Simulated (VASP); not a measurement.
Given:

```xyz
5
Lattice="3.7321 0.0000 0.0000 0.0000 3.7321 0.0000 0.0000 0.0000 3.7321" Properties=species:S:1:pos:R:3 pbc="T T T"
Mn     0.0000     1.8660     1.8660
Mn     1.8660     0.0000     1.8660
Mn     1.8660     1.8660     0.0000
Pt     0.0000     0.0000     0.0000
N      1.8660     1.8660     1.8660
```

All values below come from PBEsol GGA, VASP's PBE PAW potentials (set 64) (plane waves; VASP). Run with 520 eV cut-off, Gaussian smearing of 0.050 eV, potentials Mn_pv Pt N.

**Question.** Give the energies of bands 18 to 31 at the high-symmetry points, in eV from the Fermi level.

**Answer.** 
| band | Γ | X | M | R |
|---|---|---|---|---|
| 18 | -5.12 | -3.16 | -3.90 | -3.31 |
| 19 | -5.12 | -3.02 | -3.01 | -3.31 |
| 20 | -2.22 | -3.02 | -3.01 | -1.58 |
| 21 | -2.22 | -2.63 | -2.71 | -1.58 |
| 22 | -2.22 | -2.63 | -2.29 | -1.58 |
| 23 | -0.61 | -2.47 | -1.61 | -0.56 |
| 24 | -0.61 | -1.06 | -1.61 | -0.56 |
| 25 | 0.34 | -0.55 | -0.78 | -0.56 |
| 26 | 0.34 | -0.52 | -0.78 | 0.18 |
| 27 | 0.91 | -0.52 | -0.60 | 0.18 |
| 28 | 0.91 | 0.02 | -0.34 | 0.18 |
| 29 | 0.91 | 0.16 | -0.12 | 0.78 |
| 30 | 0.93 | 0.63 | 0.89 | 0.78 |
| 31 | 1.12 | 0.63 | 1.32 | 0.78 |

It has no gap at this level: it comes out as a metal or semimetal.

The structure comes from a computed database's Mn3PtN entry (Pm-3m); how it stands against other phases isn't given here. It was relaxed first, which changed the volume by -17 %. The run is not spin-polarised, so no magnetic state was tried.
